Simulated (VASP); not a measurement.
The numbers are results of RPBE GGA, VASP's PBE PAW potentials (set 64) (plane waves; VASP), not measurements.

VASP input:

File KPOINTS:
```
Automatic mesh
0
Gamma
  7 7 3
0 0 0
```

### POSCAR
```
PtSe2
1
    1.8710613518    -3.2407735736     0.0000000000
    1.8710613518     3.2407735736     0.0000000000
    0.0000000000     0.0000000000     7.7851445285
Pt Se
1 2
Direct
  0.0000000000   0.0000000000   0.0000000000
  0.3333330000   0.6666670000   0.1660028211
  0.6666670000   0.3333330000   0.8339971789
```

**INCAR**
```
# general
SYSTEM =PtSe2
PREC   =Accurate
ENCUT  =520
LREAL  =.False.   # projection in real space or not
LASPH  =.True.

# electronic loop
EDIFF  =1E-7   # SCF stop (eV)
NELM   =100   # most electronic steps
ALGO   =Normal   # blocked Davidson
LMAXMIX=6   # l cut-off of mixed one-centre charges

# smearing
ISMEAR =0
SIGMA  =0.05   # width (eV)

# functional
GGA    =RP   # RPBE

# ions
IBRION =2   # conjugate gradients
NSW    =30   # most ionic steps
ISIF   =4   # ions and shape, fixed volume
EDIFFG =-0.01   # ionic stop

# output
LWAVE  =.False.
LCHARG =.False.
```

POTCAR, in this order: Pt Se (PBE.64 set). Program: vasp_std.

Output

**OUTCAR**
```
 ion  position               nearest neighbor table
   1  0.000  0.000  0.000-   2 2.52   3 2.52   3 2.52   2 2.52   3 2.52   2 2.52
   2  0.333  0.667  0.166-   1 2.52   1 2.52   1 2.52
   3  0.667  0.333  0.834-   1 2.52   1 2.52   1 2.52
  LATTYP: Found a hexagonal cell.
 ALAT       =     3.7421229186
 C/A-ratio  =     2.0804085536
 Subroutine PRICEL returns:
 Original cell was already a primitive cell.
 Subroutine GETGRP returns: Found 12 space group operations
The static configuration has the point symmetry D_3d.
The dynamic configuration has the point symmetry D_3d.
 Subroutine INISYM returns: Found 12 space group operations
 Subroutine IBZKPT returns following result:
 Found     20 irreducible k-points:

 Following reciprocal coordinates:
            Coordinates               Weight
  0.000000  0.000000  0.000000      1.000000
  0.142857 -0.000000  0.000000      6.000000
  0.285714 -0.000000  0.000000      6.000000
  0.428571  0.000000  0.000000      6.000000
  0.142857  0.142857  0.000000      6.000000
  0.285714  0.142857  0.000000     12.000000
  0.428571  0.142857  0.000000      6.000000
  0.285714  0.285714  0.000000      6.000000
  0.000000  0.000000  0.333333      2.000000
  0.142857 -0.000000  0.333333      6.000000
 -0.000000  0.142857  0.333333      6.000000
  0.285714 -0.000000  0.333333      6.000000
 -0.000000  0.285714  0.333333      6.000000
  0.428571  0.000000  0.333333      6.000000
  0.000000  0.428571  0.333333      6.000000
  0.142857  0.142857  0.333333     12.000000
  0.285714  0.142857  0.333333     12.000000
 -0.142857  0.428571  0.333333     12.000000
  0.428571  0.142857  0.333333     12.000000
  0.285714  0.285714  0.333333     12.000000
   k-points           NKPTS =     20   k-points in BZ     NKDIM =     20   number of bands    NBANDS=     15
   number of dos      NEDOS =    301   number of ions     NIONS =      3
   total plane-waves  NPLWV =  47040
   dimension x,y,z NGX =    28 NGY =   28 NGZ =   60
   dimension x,y,z NGXF=    56 NGYF=   56 NGZF=  120
   ions per type =               1   2
   PREC   = accura    normal or accurate (medium, high low for compatibility)
   ISTART =      0    job   : 0-new  1-cont  2-samecut
   ICHARG =      2    charge: 1-file 2-atom 10-const
   ISPIN  =      1    spin polarized calculation?
   LNONCOLLINEAR =      F non collinear calculations
   LSORBIT =      F    spin-orbit coupling
   INIWAV =      1    electr: 0-lowe 1-rand  2-diag
   ENCUT  =  520.0 eV  38.22 Ry    6.18 a.u.   6.96  6.96 14.48*2*pi/ulx,y,z
   NELM   =    100;   NELMIN=  2; NELMDL= -5     # of ELM steps
   EDIFF  = 0.1E-06   stopping-criterion for ELM
   LREAL  =      F    real-space projection
   NLSPLINE    = F    spline interpolate recip. space projectors
   LMAXMIX     =    6 max onsite mixed and CHGCAR
   VOSKOWN=      0    Vosko Wilk Nusair interpolation
   EDIFFG = -.1E-01   stopping-criterion for IOM
   NSW    =     30    number of steps for IOM
   NBLOCK =      1;   KBLOCK =     30    inner block; outer block
   IBRION =      2    ionic relax: 0-MD 1-quasi-New 2-CG
   NFREE  =      1    steps in history (QN), initial steepest desc. (CG)
   ISIF   =      4    stress and relaxation
   ISYM   =      2    0-nonsym 1-usesym 2-fastsym
   TEIN   =    0.0    initial temperature
   TEBEG  =    0.0;   TEEND  =   0.0 temperature during run
   SMASS  =  -3.00    Nose mass-parameter (am)
   PSTRESS=    0.0 pullay stress
   NELECT =      22.0000    total number of electrons
   EFERMI =   0.00;   METHOD = LEGACY
   ISMEAR =     0;   SIGMA  =   0.05  broadening in eV -4-tet -1-fermi 0-gaus
   IALGO  =     38    algorithm
   LDIAG  =      T    sub-space diagonalisation (order eigenvalues)
   IMIX   =      4    mixing-type and parameters
...
```

File OSZICAR:
```
       N       E                     dE             d eps       ncg     rms          rms(c)
DAV:   1     0.129741605656E+03    0.12974E+03   -0.94644E+03   608   0.123E+03
DAV:   2    -0.658179483358E+01   -0.13632E+03   -0.13255E+03   777   0.220E+02
DAV:   3    -0.137689422894E+02   -0.71871E+01   -0.71438E+01   719   0.573E+01
DAV:   4    -0.138666506279E+02   -0.97708E-01   -0.97662E-01   754   0.716E+00
DAV:   5    -0.138683547663E+02   -0.17041E-02   -0.17041E-02   768   0.892E-01    0.124E+01
DAV:   6    -0.132728924007E+02    0.59546E+00   -0.46744E+00   600   0.223E+01    0.714E+00
DAV:   7    -0.131129906509E+02    0.15990E+00   -0.92120E-01   600   0.104E+01    0.358E+00
DAV:   8    -0.130980207816E+02    0.14970E-01   -0.67571E-02   775   0.201E+00    0.739E-01
DAV:   9    -0.130943791998E+02    0.36416E-02   -0.14372E-02   740   0.129E+00    0.182E-01
DAV:  10    -0.130946395184E+02   -0.26032E-03   -0.27723E-03   810   0.382E-01    0.735E-02
DAV:  11    -0.130946314796E+02    0.80388E-05   -0.92230E-05   740   0.998E-02    0.316E-02
DAV:  12    -0.130946266257E+02    0.48539E-05   -0.72782E-05   754   0.674E-02    0.618E-03
DAV:  13    -0.130946272656E+02   -0.63998E-06   -0.36052E-06   775   0.153E-02    0.180E-03
DAV:  14    -0.130946274309E+02   -0.16526E-06   -0.26104E-07   680   0.427E-03    0.108E-03
DAV:  15    -0.130946276419E+02   -0.21099E-06   -0.23087E-07   567   0.457E-03    0.433E-04
DAV:  16    -0.130946276658E+02   -0.23890E-07   -0.17613E-08   552   0.127E-03
   1 F= -.13094628E+02 E0= -.13094628E+02  d E =-.130946E+02
       N       E                     dE             d eps       ncg     rms          rms(c)
DAV:   1    -0.131077239607E+02   -0.13096E-01   -0.10134E+00   600   0.605E+00    0.535E-01
DAV:   2    -0.131091469583E+02   -0.14230E-02   -0.38244E-02   663   0.130E+00    0.253E-01
DAV:   3    -0.131085020434E+02    0.64491E-03   -0.13427E-03   782   0.296E-01    0.133E-01
DAV:   4    -0.131082896516E+02    0.21239E-03   -0.84577E-04   754   0.181E-01    0.347E-02
DAV:   5    -0.131082521386E+02    0.37513E-04   -0.88866E-05   789   0.744E-02    0.186E-02
DAV:   6    -0.131082299232E+02    0.22215E-04   -0.27507E-05   824   0.309E-02    0.555E-03
DAV:   7    -0.131082271982E+02    0.27249E-05   -0.29745E-06   775   0.119E-02    0.174E-03
DAV:   8    -0.131082267428E+02    0.45546E-06   -0.12950E-06   810   0.731E-03    0.104E-03
DAV:   9    -0.131082268280E+02   -0.85197E-07   -0.66895E-08   615   0.213E-03
   2 F= -.13108227E+02 E0= -.13108227E+02  d E =-.135992E-01
       N       E                     dE             d eps       ncg     rms          rms(c)
DAV:   1    -0.131124550846E+02   -0.42283E-02   -0.16743E+00   600   0.777E+00    0.668E-01
DAV:   2    -0.131148291844E+02   -0.23741E-02   -0.63224E-02   649   0.166E+00    0.314E-01
DAV:   3    -0.131137803902E+02    0.10488E-02   -0.21916E-03   768   0.382E-01    0.169E-01
DAV:   4    -0.131134359389E+02    0.34445E-03   -0.13947E-03   775   0.236E-01    0.456E-02
DAV:   5    -0.131133793482E+02    0.56591E-04   -0.15126E-04   817   0.100E-01    0.248E-02
DAV:   6    -0.131133469786E+02    0.32370E-04   -0.41263E-05   831   0.398E-02    0.737E-03
DAV:   7    -0.131133426315E+02    0.43470E-05   -0.48938E-06   796   0.156E-02    0.221E-03
DAV:   8    -0.131133420192E+02    0.61234E-06   -0.18230E-06   817   0.924E-03    0.131E-03
DAV:   9    -0.131133421362E+02   -0.11695E-06   -0.10009E-07   608   0.277E-03    0.371E-04
DAV:  10    -0.131133421756E+02   -0.39401E-07   -0.20964E-08   559   0.144E-03
   3 F= -.13113342E+02 E0= -.13113342E+02  d E =-.187145E-01
       N       E                     dE             d eps       ncg     rms          rms(c)
DAV:   1    -0.131134224709E+02   -0.80335E-04   -0.22978E-02   600   0.915E-01    0.796E-02
DAV:   2    -0.131134600114E+02   -0.37540E-04   -0.86357E-04   663   0.193E-01    0.357E-02
DAV:   3    -0.131134477151E+02    0.12296E-04   -0.28052E-05   761   0.433E-02    0.189E-02
DAV:   4    -0.131134449045E+02    0.28106E-05   -0.18877E-05   768   0.273E-02    0.516E-03
DAV:   5    -0.131134444822E+02    0.42229E-06   -0.18958E-06   803   0.113E-02    0.273E-03
DAV:   6    -0.131134442734E+02    0.20879E-06   -0.58624E-07   745   0.491E-03    0.803E-04
DAV:   7    -0.131134441817E+02    0.91663E-07   -0.72253E-08   664   0.213E-03
   4 F= -.13113444E+02 E0= -.13113444E+02  d E =-.188165E-01
       N       E                     dE             d eps       ncg     rms          rms(c)
DAV:   1    -0.131176859629E+02   -0.42417E-02   -0.15915E-01   607   0.280E+00    0.276E-01
DAV:   2    -0.131154003266E+02    0.22856E-02   -0.62101E-03   628   0.699E-01    0.139E-01
DAV:   3    -0.131147777034E+02    0.62262E-03   -0.13526E-03   747   0.315E-01    0.674E-02
DAV:   4    -0.131145457538E+02    0.23195E-03   -0.60767E-04   754   0.162E-01    0.330E-02
DAV:   5    -0.131144794731E+02    0.66281E-04   -0.90471E-05   810   0.550E-02    0.111E-02
DAV:   6    -0.131144631850E+02    0.16288E-04   -0.19092E-05   824   0.257E-02    0.463E-03
DAV:   7    -0.131144606107E+02    0.25743E-05   -0.34347E-06   789   0.132E-02    0.196E-03
DAV:   8    -0.131144604680E+02    0.14263E-06   -0.98724E-07   789   0.836E-03    0.839E-04
DAV:   9    -0.131144605396E+02   -0.71525E-07   -0.54077E-08   552   0.224E-03
   5 F= -.13114461E+02 E0= -.13114461E+02  d E =-.101636E-02
       N       E                     dE             d eps       ncg     rms          rms(c)
DAV:   1    -0.131170088755E+02   -0.25484E-02   -0.11226E-01   607   0.235E+00    0.233E-01
DAV:   2    -0.131153869754E+02    0.16219E-02   -0.44267E-03   628   0.587E-01    0.117E-01
DAV:   3    -0.131149466242E+02    0.44035E-03   -0.95591E-04   740   0.265E-01    0.565E-02
DAV:   4    -0.131147837597E+02    0.16286E-03   -0.43087E-04   754   0.136E-01    0.277E-02
DAV:   5    -0.131147389841E+02    0.44776E-04   -0.61906E-05   810   0.460E-02    0.937E-03
DAV:   6    -0.131147279226E+02    0.11061E-04   -0.13218E-05   824   0.216E-02    0.387E-03
DAV:   7    -0.131147262315E+02    0.16911E-05   -0.23442E-06   796   0.110E-02    0.164E-03
DAV:   8    -0.131147261725E+02    0.59066E-07   -0.68409E-07   768   0.707E-03
   6 F= -.13114726E+02 E0= -.13114726E+02  d E =-.128199E-02
```

### OUTCAR
```
------------------------ aborting loop because EDIFF is reached ----------------------------------------
  FORCE on cell =-STRESS in cart. coord.  units (eV):
  Direction    XX          YY          ZZ          XY          YZ          ZX
  --------------------------------------------------------------------------------------
  Total        0.0271175      0.0271175      0.0254061      0.0000000      0.0000000      0.0000000
  in kB        0.4601789      0.4601790      0.4311372      0.0000000      0.0000000      0.0000000
  external PRESSURE =       0.4504984 kB  Pullay stress =       0.0000000 kB
  volume of cell :       94.41
      direct lattice vectors                 reciprocal lattice vectors
     1.887999792 -3.270111846  0.000000000     0.264830538 -0.152899969  0.000000000
     1.887999792  3.270111846 -0.000000000     0.264830538  0.152899969  0.000000000
    -0.000000000  0.000000000  7.646080175     0.000000000  0.000000000  0.130785968
 POSITION                                       TOTAL-FORCE (eV/Angst)
 -----------------------------------------------------------------------------------
     -0.00000     -0.00000      7.64608         0.000000     -0.000000     -0.000000
      1.88800      1.09004      1.30958        -0.000000      0.000000      0.001576
      1.88800     -1.09004      6.33650         0.000000     -0.000000     -0.001576
 -----------------------------------------------------------------------------------
    total drift:                                0.000000      0.000000      0.000000
  FREE ENERGIE OF THE ION-ELECTRON SYSTEM (eV)
  ---------------------------------------------------
  free  energy   TOTEN  =       -13.1147261725 eV

  energy  without entropy=      -13.1147261725  energy(sigma->0) =      -13.11472617

 reached required accuracy - stopping structural energy minimisation
```
(Selected blocks of OUTCAR.)

### CONTCAR
```
PtSe2
   1.00000000000000
     1.8879997915054181   -3.2701118458774383    0.0000000000000000
     1.8879997915054181    3.2701118458774383   -0.0000000000000000
    -0.0000000000000000    0.0000000000000000    7.6460801752017140
  Pt              Se
     1     2
Direct
     0.0000000000000000    0.0000000000000000    1.0000000000000000
     0.3333330000000032    0.6666669999999968    0.1712745630684833
     0.6666669999999968    0.3333330000000032    0.8287254369315167
```

**OUTCAR**
```
 val. band max:        1.5819197832   @ k =   0.1429   0.1429   0.0000

 cond. band min:       2.8994293037   @ k =  -0.0000   0.2857   0.3333


 Fermi energy:         1.8016733494

 k-point     1 :       0.0000    0.0000    0.0000
  band No.  band energies     occupation
      1     -12.2661      2.00000
      2     -10.5451      2.00000
      3      -3.4020      2.00000
      4      -3.4019      2.00000
      5      -3.3772      2.00000
      6      -1.2037      2.00000
      7      -1.2037      2.00000
      8       0.2896      2.00000
      9       1.1821      2.00000
     10       1.4751      2.00000
     11       1.4751      2.00000
     12       4.3681      0.00000
     13       4.3681      0.00000
     14       5.8062      0.00000
     15       7.0925      0.00000

 k-point     2 :       0.1429   -0.0000    0.0000
  band No.  band energies     occupation
      1     -12.0660      2.00000
      2     -10.5637      2.00000
      3      -3.4074      2.00000
      4      -3.2798      2.00000
      5      -3.1784      2.00000
      6      -1.5303      2.00000
      7      -1.3373      2.00000
      8      -0.2596      2.00000
      9       1.3166      2.00000
     10       1.4377      2.00000
     11       1.4602      2.00000
     12       3.3667      0.00000
     13       4.1308      0.00000
     14       6.6149      0.00000
     15       7.8744      0.00000

 k-point     3 :       0.2857   -0.0000    0.0000
  band No.  band energies     occupation
      1     -11.5494      2.00000
      2     -10.6160      2.00000
      3      -3.4335      2.00000
      4      -3.0414      2.00000
      5      -2.8937      2.00000
      6      -2.2523      2.00000
      7      -1.4078      2.00000
      8      -0.6599      2.00000
      9       0.6331      2.00000
     10       0.9419      2.00000
     11       1.2114      2.00000
     12       3.0811      0.00000
     13       4.0151      0.00000
     14       6.8689      0.00000
     15       7.8457      0.00000
...
```

Without a dispersion term in the relaxation, distances and binding between the weakly bound layers, chains or molecules are unreliable, and so is what depends on them. Unless said otherwise, spin-orbit coupling is left out, though it shifts the bands of the heavy elements here.

The compound is PtSe2 in the 1T layered structure. This cell is one point of a volume scan, at 0.97 of the reference volume. Symmetry was kept, so distortions that lower it aren't found.
